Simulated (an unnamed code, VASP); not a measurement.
# Cross-check of Os (free-standing square Os monolayer, spacing 2.74 A) between VASP and the unnamed code

One calculation is typed for both programs; each brings its own data sets. How far apart do they land? The cell is taken from a series of runs on this material, whose earlier steps may have relaxed, scaled, displaced or heated it; both programs get it as it stands.

Calculated with the unnamed code; plane waves, with VASP 6.6.1 beside it; PBE, DFT+U.

## Step 1: The starting structure

The cell holds 1 atom: 1 Os. Cell: a = 2.599 Å, b = 2.599 Å, c = 14.000 Å, α = 90.0°, β = 90.0°, γ = 90.0°. As first built, before any earlier steps moved the atoms or strained the cell (in the runner's words): model lattice. Vacuum lies along c.

## Step 2: unnamed code: single point, PBE, DFT+U

The unnamed code runs on its default PAW (the set named soft_2) files.

A single point takes one fixed geometry, so differences don't come from the geometry; what else differs is listed under the comparison.

File input.yaml:

```yaml
crystal:
  lattice:
    - [2.59939224, 0.0, 0.0]
    - [0.0, 2.59939224, 0.0]
    - [0.0, 0.0, 14.0]
  atoms:
    - { symbol: Os, position: [0.0, 0.0, 0.5], spin: 1.0 }
magnetization:
  spin_polarized: true
kpoints:
  mp_grid: { grid: [5, 5, 1] }
hamiltonian:
  xc: pbe
  hubbard: { sites: [{ species: Os, l: d, u_eff: 1.0 }] }
scf:
  occupations: { method: fermi_dirac, width: 0.05 }
  max_iter: 120
  convergence: { dr2_threshold: 1.0e-08 }
basis:
  ecutwfc: 420.0
output:
  stress: true
```

Started as:

```bash
$ dft run input.yaml --threads 1 --pin off --max-ram 2048MiB --backend cpu --events-out ev --progress --plain --runs-dir out
```

Numbers of over 12 decimals in the logs are rounded to 6 here.

The log of the run:

```text
Warning: output.stress: scf.convergence.dr2_threshold = 1e-8 eV is looser than the 1e-10 eV advised for a printed stress (1e-10 eV for each atom of the cell: 1). What an SCF threshold leaves in a stress goes as its square root, and in the free energy as the threshold itself, and one threshold admits the most on a small cell: [figures from the program's tests cut] Set scf.convergence.dr2_threshold to 1e-10 eV or tighter. The threshold is an SCF's pass mark: one that does not reach it within its budget of iterations ends unconverged, or closes short of it on a stop that the run arms, and scf.convergence.dr2_threshold's page says what that costs each kind of run
Os: projections on atomic orbitals take those of the free atom [Kr 4d10 4f14] 5s2 5p6 5d6 6s2, of charge +0.00 (hamiltonian.pseudopotentials.projection_atoms); the dataset's partial waves leave at most 7.8e-5 of an orbital's norm unspanned inside its sphere
Engine: dft, aarch64-unknown-linux-gnu
Pseudopotentials: kind: paw
Pseudopotential: Os, paw, valence charge 16, recommended cutoff 420 eV (normal), Os.paw
Functional definition: PBE
  parameter kappa = 0.804
  parameter beta = 0.066725
  exchange = pbe_x(kappa = kappa, mu = beta*pi^2/3)
  correlation = pbe_c(beta = beta)
Crystal: 1 atoms, lattice volume = 94.596 Å³
Basis set: ecut = 420 eV, 1891 PW (Γ)
Bands: 13, of which v1, the nominal top of the filled ones, is band 8 counted from 1 (7 counted from 0)
Symmetry: 16 space group operations
Space group: P4/mmm (ITA 123), of the structure as read, at distance tolerance 4.6e-5 Å
Magnetic group: BNS 123.339 (UNI 999), of the structure as read, at distance tolerance 4.6e-5 Å
k-points: 6 of 25
Non-local potential: Os, projectors of the file, l = 0: 3, l = 1: 2, l = 2: 2, l = 3: 1
PAW form: soft (Blöchl's): semilocal exchange-correlation on the pseudo side does not see the compensation charge
PAW one-centre angular grid: Os, 590 points (default); XC on 64 Gauss nodes
Initial density: superposition of atomic densities (neutral atoms: chi_scale 0, normalization atom)
Starting moments: Σ|m| = 1 μB on 1 of 1 site
Initial wavefunctions: pseudopotential atomic-orbital guess
Functional: x = pbe(κ = 0.804, μ = 0.219515), c = pbe(β = 0.066725)
iter 1 solved again at ethr=6.17e-4 eV; its pass at ethr=3.10e-3 eV (dr2=9.88e-2 eV) is discarded
SCF iter   1: F=—  HF=-11380.358302 eV  |F-HF|=—  |Δ(HF+E_count)|=         —  Δρ=1.26e-2 (↑1.26e-2 ↓1.21e-2)  dr2=1.01e-1  dr2_m=1.01e-1  M=1.115 μB ∫|m|=1.116 μB  β_m=1.00  ethr=6.17e-4  ⟨swp⟩=1.0  Hψ=1179  notcnv=0
preconditioner: auto → none  [metal: Δε(μ)=0.062 eV  Ē_g=7.895 eV  σ=0.050 eV  W_gap=0.28  n_scr=8 (ndim 8)  ℏωp=10.8 eV  f_vac=0.673  D(μ)=3.50/eV (n_scr^D=30)  sad-step TF]
SCF iter   2: F=—  HF=-11380.475023 eV  |F-HF|=—  |Δ(HF+E_count)|=   1.17e-1  Δρ=6.70e-3 (↑6.70e-3 ↓5.84e-3)  dr2=6.50e-2  dr2_m=1.30e-2  M=1.257 μB ∫|m|=1.263 μB  β_m=1.00  ethr=6.17e-4  ⟨swp⟩=2.6  Hψ=275  notcnv=0
SCF iter   3: F=—  HF=-11380.493028 eV  |F-HF|=—  |Δ(HF+E_count)|=   1.80e-2  Δρ=1.71e-3 (↑8.81e-4 ↓1.71e-3)  dr2=1.04e-2  dr2_m=6.24e-4  M=1.272 μB ∫|m|=1.282 μB  β_m=1.00  ethr=4.06e-4  ⟨swp⟩=2.9  Hψ=351  notcnv=0  defer=2
SCF iter   4: F=—  HF=-11380.501086 eV  |F-HF|=—  |Δ(HF+E_count)|=   8.06e-3  Δρ=1.23e-3 (↑1.02e-3 ↓1.23e-3)  dr2=2.88e-3  dr2_m=9.11e-5  M=1.254 μB ∫|m|=1.269 μB  β_m=0.30  ethr=6.48e-5  ⟨swp⟩=2.3  Hψ=216  notcnv=0  defer=4
SCF iter   5: F=—  HF=-11380.505595 eV  |F-HF|=—  |Δ(HF+E_count)|=   4.51e-3  Δρ=6.57e-4 (↑4.47e-4 ↓6.57e-4)  dr2=3.62e-4  dr2_m=1.44e-4  M=1.241 μB ∫|m|=1.257 μB  β_m=0.30  ethr=1.80e-5  ⟨swp⟩=2.0  Hψ=207  notcnv=0  defer=4
SCF iter   6: F=—  HF=-11380.508361 eV  |F-HF|=—  |Δ(HF+E_count)|=   2.77e-3  Δρ=4.59e-4 (↑4.21e-4 ↓4.59e-4)  dr2=6.43e-5  dr2_m=1.50e-4  M=1.232 μB ∫|m|=1.250 μB  β_m=0.30  ethr=2.26e-6  ⟨swp⟩=2.1  Hψ=239  notcnv=0  defer=4
SCF iter   7: F=—  HF=-11380.509845 eV  |F-HF|=—  |Δ(HF+E_count)|=   1.48e-3  Δρ=4.63e-4 (↑3.25e-4 ↓4.63e-4)  dr2=3.02e-5  dr2_m=1.26e-4  M=1.230 μB ∫|m|=1.248 μB  β_m=0.30  ethr=4.02e-7  ⟨swp⟩=1.9  Hψ=190  notcnv=0  defer=4
SCF iter   8: F=—  HF=-11380.510709 eV  |F-HF|=—  |Δ(HF+E_count)|=   8.64e-4  Δρ=5.83e-4 (↑2.65e-4 ↓5.83e-4)  dr2=1.60e-4  dr2_m=1.17e-4  M=1.226 μB ∫|m|=1.245 μB  β_m=0.30  ethr=1.88e-7  ⟨swp⟩=2.2  Hψ=208  notcnv=0  defer=4
SCF iter   9: F=—  HF=-11380.511180 eV  |F-HF|=—  |Δ(HF+E_count)|=   4.71e-4  Δρ=5.33e-4 (↑1.97e-4 ↓5.33e-4)  dr2=1.08e-4  dr2_m=9.25e-5  M=1.224 μB ∫|m|=1.244 μB  β_m=0.30  ethr=1.88e-7  ⟨swp⟩=2.5  Hψ=233  notcnv=0  defer=4
[...]
spin-set hold released at iteration 12 (site moments contracting): the magnetisation degrees of freedom join the quasi-Newton model from the next iteration; the mixer history was flushed
[...]
SCF 1 converged in 18 iterations: F = -11380.512079 eV  dr2 = 1.98e-10
  greatest PAW one-centre occupation: 1.000 electrons in one spin orbital (limit 2), on the Os atom at site 0 (counted from 0), in its partial waves of l = 0
Symmetry: 8 space group operations
k-points: 9 of 25
Initial density: read from a saved state, or passed on in memory by an earlier SCF of this step, an earlier step, the calling program or the single point that the run made first
Starting moments: Σ|m| = 1 μB on 1 of 1 site; this step starts from the density that it was given
[...]
preconditioner: auto → none  [insulator: Δε(μ)=0.235 eV  Ē_g=7.795 eV  σ=0.050 eV  W_gap=0.50  n_scr=8 (ndim 8)  ℏωp=10.8 eV  f_vac=0.685  D(μ)=0.89/eV (n_scr^D=4)  ε∞_Penn≈2.9]
[...]
SCF iter   3: F=—  HF=-11380.512079 eV  |F-HF|=—  |Δ(HF+E_count)|=   2.44e-5  Δρ=3.12e-5 (↑1.32e-5 ↓3.12e-5)  dr2=6.22e-7  dr2_m=2.15e-7  M=1.213 μB ∫|m|=1.234 μB  ethr=2.32e-6  ⟨swp⟩=1.0  Hψ=551  notcnv=0
SCF iter   4: F=—  HF=-11380.512079 eV  |F-HF|=—  |Δ(HF+E_count)|=   3.53e-7  Δρ=1.66e-6 (↑1.47e-6 ↓1.66e-6)  dr2=3.96e-9  dr2_m=7.14e-10  M=1.213 μB ∫|m|=1.234 μB  ethr=6.25e-11  ⟨swp⟩=1.9  Hψ=774  notcnv=0
SCF iter   5: F=-11380.512079 eV  HF=-11380.512079 eV  |F-HF|=1.64e-11  |Δ(HF+E_count)|=   1.56e-9  Δρ=1.84e-7 (↑1.84e-7 ↓1.72e-7)  dr2=2.49e-11  dr2_m=2.19e-11  M=1.213 μB ∫|m|=1.234 μB  ethr=2.47e-11  ⟨swp⟩=1.0  Hψ=654  notcnv=0
SCF iter   6: F=-11380.512079 eV  HF=-11380.512079 eV  |F-HF|=1.09e-11  |Δ(HF+E_count)|=  7.28e-12  Δρ=1.83e-7 (↑1.83e-7 ↓1.76e-7)  dr2=2.45e-11  dr2_m=2.22e-11  M=1.213 μB ∫|m|=1.234 μB  ethr=1.00e-12  ⟨swp⟩=1.0  Hψ=771  notcnv=0
SCF 2 converged in 6 iterations: F = -11380.512079 eV  dr2 = 2.45e-11
SCF iter   1: F=—  HF=-11380.343642 eV  |F-HF|=—  |Δ(HF+E_count)|=         —  Δρ=7.46e-3 (↑2.11e-4 ↓7.46e-3)  dr2=1.95e-2  dr2_m=1.21e-2  M=1.228 μB ∫|m|=1.249 μB  ethr=6.25e-6  ⟨swp⟩=1.0  Hψ=2128  notcnv=0
preconditioner: auto → none  [insulator: Δε(μ)=0.198 eV  Ē_g=7.811 eV  σ=0.050 eV  W_gap=0.75  n_scr=8 (ndim 8)  ℏωp=10.8 eV  f_vac=0.685  D(μ)=0.94/eV (n_scr^D=4)  ε∞_Penn≈2.9]
SCF iter   2: F=—  HF=-11380.511802 eV  |F-HF|=—  |Δ(HF+E_count)|=         —  Δρ=4.86e-4 (↑2.36e-4 ↓4.86e-4)  dr2=3.90e-4  dr2_m=2.59e-5  M=1.212 μB ∫|m|=1.233 μB  ethr=6.25e-6  ⟨swp⟩=1.0  Hψ=1330  notcnv=0
SCF iter   3: F=—  HF=-11380.512076 eV  |F-HF|=—  |Δ(HF+E_count)|=   2.74e-4  Δρ=3.52e-5 (↑1.01e-5 ↓3.52e-5)  dr2=4.92e-7  dr2_m=2.81e-7  M=1.213 μB ∫|m|=1.234 μB  ethr=2.44e-6  ⟨swp⟩=1.0  Hψ=556  notcnv=0
SCF iter   4: F=—  HF=-11380.512079 eV  |F-HF|=—  |Δ(HF+E_count)|=   3.38e-6  Δρ=2.38e-6 (↑2.09e-6 ↓2.38e-6)  dr2=1.30e-8  dr2_m=9.39e-10  M=1.213 μB ∫|m|=1.234 μB  ethr=3.08e-9  ⟨swp⟩=1.0  Hψ=703  notcnv=0
SCF iter   5: F=-11380.512079 eV  HF=-11380.512079 eV  |F-HF|=2.42e-10  |Δ(HF+E_count)|=   4.01e-9  Δρ=4.35e-7 (↑4.35e-7 ↓3.10e-7)  dr2=3.30e-10  dr2_m=1.95e-11  M=1.213 μB ∫|m|=1.234 μB  ethr=6.25e-11  ⟨swp⟩=1.0  Hψ=724  notcnv=0
SCF iter   6: F=-11380.512079 eV  HF=-11380.512079 eV  |F-HF|=2.42e-10  |Δ(HF+E_count)|=  7.28e-12  Δρ=4.35e-7 (↑4.35e-7 ↓3.10e-7)  dr2=3.27e-10  dr2_m=1.97e-11  M=1.213 μB ∫|m|=1.234 μB  ethr=2.06e-12  ⟨swp⟩=1.0  Hψ=810  notcnv=0
SCF 3 converged in 6 iterations: F = -11380.512079 eV  dr2 = 3.27e-10
an SCF from another whole filling of 1 corrected shell (1 electron), with 8 of the crystal's symmetry operations given up (9 k-points in place of 6), reached no lower state that the run goes on to. This is no proof of a minimum. Whole fillings of corrected shells: 2 of 2 tried, 0 with no close
SCF converged after 18 iterations
Magnetization: 1.2129 μB (8.6064 up, 7.3936 down)
Absolute magnetization: 1.2340 μB (∫|ρ↑−ρ↓|, with the PAW one-centre terms)
Spin contamination: 0.0253 ħ² per cell (⟨S²⟩ above its minimum at these occupations)
Per-site moments (μB) at R_I (Å): [(0.983115, 1.072249)]
Free energy (F): -11380.512079 eV
Harris-Foulkes:  -11380.512079 eV  (|F-HF|=1.24e-10)
Internal energy: -11380.491943 eV  (E = F + TS)
E sigma→0 (E₀):  -11380.502011 eV
Entropy (-TS):   -0.020136 eV (-20.136 meV/atom)
Fermi energy:    -0.861134 eV
--- Per-component energies (eV) ---
  E_band       = -477.929922
  E_kinetic    = 557.744425
  E_local      = -7249.463056  (includes V_loc(G=0)·N_el)
  E_nonlocal   = -1.342626
  E_hartree    = 3352.098508
  E_xc         = -262.562166
  E_vxc        = -278.293082  (∫ρ·V_xc dr)
  E_hubbard    = 0.968260  (on-site DFT+U / exact-exchange correction)
  E_vhub       = -1.494823  (the Hubbard potential's part of the band-sum identity)
  E_paw        = -9011.584347  (= ΣΔE_a)
  E_vpaw       = -209.278364  (= ΣTr[D̂ρ^β])
  E_aug_tail   = -0.000059  (compensation charges beyond the density's cutoff)
  E_ewald      = 1233.649119
  E_smearing   = -0.020136  (= −TS)
  E_closure    = 0.000000  (closes the sum)
  Σ components = -11380.512079   (vs F -11380.512079, Δ=0.00e0)
--- Stress (GPa, compression-positive) ---
       -8.099898      -0.000000       0.000000
       -0.000000      -8.099898       0.000000
        0.000000       0.000000      -0.000112
  P = ⅓ Tr σ = -5.4000 GPa (-54.000 kbar)
Occupation matrices written to <dir>
```

Run time: 24 s. Hardware: 1 thread of Arm Neoverse N1, shared host; peak memory 0.31 GiB.

The column dr2 measures how far the density is from self-consistency, as an energy; F and HF (Harris–Foulkes) agree once it is small.

[end of part 1 of 2]

[Lines on the potential files, build, host, timing and source positions are cut from VASP's logs without a mark.]

[Logs are printed without paths, hosts, clocks, repeated set-up lines and the standing remarks that a program may print on its own settings, such as how far it seeks lower states.]

[Hosts, paths, dates, database ids (printed as entryN), source tags and the programs' standing remarks are cut or masked in the printed files.]

[VASP runs that did not converge can be left out without a line of their own.]
